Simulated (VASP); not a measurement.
Output of a VASP run:

OSZICAR:
```
...
DAV:  17    -0.157114413369E+02   -0.84225E-07   -0.22457E-06  1307   0.113E-02
   1 F= -.15711441E+02 E0= -.15714070E+02  d E =-.157114E+02
       N       E                     dE             d eps       ncg     rms          rms(c)
DAV:   1    -0.192193868449E+02   -0.35079E+01   -0.65929E+01  1512   0.767E+01    0.417E+02
DAV:   2    -0.164395537186E+02    0.27798E+01   -0.31031E+01  1613   0.402E+01    0.191E+02
DAV:   3    -0.159503004716E+02    0.48925E+00   -0.12873E+01  1890   0.266E+01    0.947E+01
DAV:   4    -0.157324643705E+02    0.21784E+00   -0.26773E+00  1620   0.113E+01    0.431E+01
DAV:   5    -0.157321367612E+02    0.32761E-03   -0.66649E-02  2152   0.167E+00    0.323E+01
DAV:   6    -0.157238843044E+02    0.82525E-02   -0.21119E-02  1853   0.108E+00    0.248E+01
DAV:   7    -0.157245601812E+02   -0.67588E-03   -0.24783E-01  1882   0.329E+00    0.832E+00
DAV:   8    -0.157124166580E+02    0.12144E-01   -0.60937E-02  2224   0.164E+00    0.176E+01
DAV:   9    -0.157126838488E+02   -0.26719E-03   -0.22065E-03  1582   0.320E-01    0.122E+01
DAV:  10    -0.157126524519E+02    0.31397E-04   -0.56468E-04  1875   0.179E-01    0.133E+00
DAV:  11    -0.157127189353E+02   -0.66483E-04   -0.14051E-04  1861   0.907E-02    0.218E+00
DAV:  12    -0.157127131072E+02    0.58281E-05   -0.96193E-05  2139   0.756E-02    0.111E+00
DAV:  13    -0.157126750731E+02    0.38034E-04   -0.11922E-04  1546   0.800E-02    0.153E-01
DAV:  14    -0.157126737207E+02    0.13524E-05   -0.93323E-06  2244   0.198E-02    0.296E-01
DAV:  15    -0.157126728188E+02    0.90192E-06   -0.43944E-06  1301   0.149E-02
   2 F= -.15712673E+02 E0= -.15713508E+02  d E =-.123148E-02
       N       E                     dE             d eps       ncg     rms          rms(c)
DAV:   1    -0.168287794721E+02   -0.11161E+01   -0.17841E+01  1452   0.358E+01    0.225E+02
DAV:   2    -0.171962853756E+02   -0.36751E+00   -0.36130E+01  1899   0.458E+01    0.165E+02
DAV:   3    -0.157715542465E+02    0.14247E+01   -0.75615E+00  1780   0.181E+01    0.211E+01
DAV:   4    -0.158152983086E+02   -0.43744E-01   -0.74710E-01  1839   0.532E+00    0.540E+01
DAV:   5    -0.157640851634E+02    0.51213E-01   -0.42647E-01  1912   0.440E+00    0.428E+00
DAV:   6    -0.157641392990E+02   -0.54136E-04   -0.94870E-03  2194   0.586E-01    0.667E+00
DAV:   7    -0.157645362060E+02   -0.39691E-03   -0.22852E-03  2249   0.259E-01    0.446E+00
DAV:   8    -0.157642054314E+02    0.33077E-03   -0.77261E-03  1865   0.555E-01    0.219E+00
DAV:   9    -0.157639805899E+02    0.22484E-03   -0.94022E-04  2074   0.201E-01    0.734E-01
DAV:  10    -0.157639528046E+02    0.27785E-04   -0.20795E-04  2309   0.861E-02    0.142E-01
DAV:  11    -0.157639524897E+02    0.31484E-06   -0.46440E-06  1565   0.156E-02
   3 F= -.15763952E+02 E0= -.15765552E+02  d E =-.525112E-01
       N       E                     dE             d eps       ncg     rms          rms(c)
DAV:   1    -0.157651381994E+02   -0.11854E-02   -0.20364E-02  1472   0.123E+00    0.850E+00
DAV:   2    -0.157653179950E+02   -0.17980E-03   -0.39910E-02  1839   0.133E+00    0.774E+00
DAV:   3    -0.157639524623E+02    0.13655E-02   -0.14944E-02  1855   0.798E-01    0.135E+00
DAV:   4    -0.157639322140E+02    0.20248E-04   -0.21112E-04  1354   0.109E-01    0.730E-01
DAV:   5    -0.157639256264E+02    0.65876E-05   -0.29014E-05  1877   0.388E-02    0.357E-01
DAV:   6    -0.157639251451E+02    0.48134E-06   -0.11589E-06   862   0.632E-03
   4 F= -.15763925E+02 E0= -.15765497E+02  d E =-.524838E-01
```

File OUTCAR:
```
------------------------ aborting loop because EDIFF is reached ----------------------------------------
  FORCE on cell =-STRESS in cart. coord.  units (eV):
  Direction    XX          YY          ZZ          XY          YZ          ZX
  --------------------------------------------------------------------------------------
  Total       -0.0045302     -0.0045302     -0.0045302     -0.0000000     -0.0000000      0.0000000
  in kB       -0.1685972     -0.1685972     -0.1685972     -0.0000000     -0.0000000      0.0000000
  external PRESSURE =      -0.1685972 kB  Pullay stress =       0.0000000 kB
  volume of cell :       43.05
      direct lattice vectors                 reciprocal lattice vectors
    -0.000000000  2.781736297  2.781736297    -0.179743853  0.179743853  0.179743853
     2.781736297  0.000000000  2.781736297     0.179743853 -0.179743853  0.179743853
     2.781736297  2.781736297 -0.000000000     0.179743853  0.179743853 -0.179743853
  FREE ENERGIE OF THE ION-ELECTRON SYSTEM (eV)
  ---------------------------------------------------
  free  energy   TOTEN  =       -15.7639251451 eV

  energy  without entropy=      -15.7686396624  energy(sigma->0) =      -15.76549665

 reached required accuracy - stopping structural energy minimisation
```
(Selected blocks of OUTCAR.)

### POSCAR
```
CeS
1
    0.0000000000     2.8416100000     2.8416100000
    2.8416100000     0.0000000000     2.8416100000
    2.8416100000     2.8416100000     0.0000000000
Ce S
1 1
Direct
  0.0000000000   0.0000000000   0.0000000000
  0.5000000000   0.5000000000   0.5000000000
```

Task: Reconstruct the remaining input files.

Result: This is not unique; one that fits is the input of the run itself, LDA (Ceperley-Alder, Perdew-Zunger), plane waves, VASP's LDA PAW potentials (set 64).

File KPOINTS:
```
Regular mesh
0
Gamma
  10 10 10
```

### INCAR
```
SYSTEM = CeS
PREC = Accurate; ENCUT = 400; LREAL = .FALSE.
LASPH = .TRUE.
EDIFF = 1E-6; NELM = 100; ALGO = Normal
LMAXMIX = 6
ISMEAR = 1; SIGMA = 0.1
IBRION = 2; NSW = 60; ISIF = 3
EDIFFG = -0.01
LWAVE = .FALSE.; LCHARG = .FALSE.
```

POTCAR, in this order: Ce S (LDA.64 set). Program: vasp_std.

Energy and stress use the plane-wave basis of the starting cell.

The structure comes from a computed database's CeS entry (Fm-3m); how it stands against other phases isn't given here. This run relaxes it. Symmetry was kept, so distortions that lower it aren't found. The run is not spin-polarised, so no magnetic state was tried.
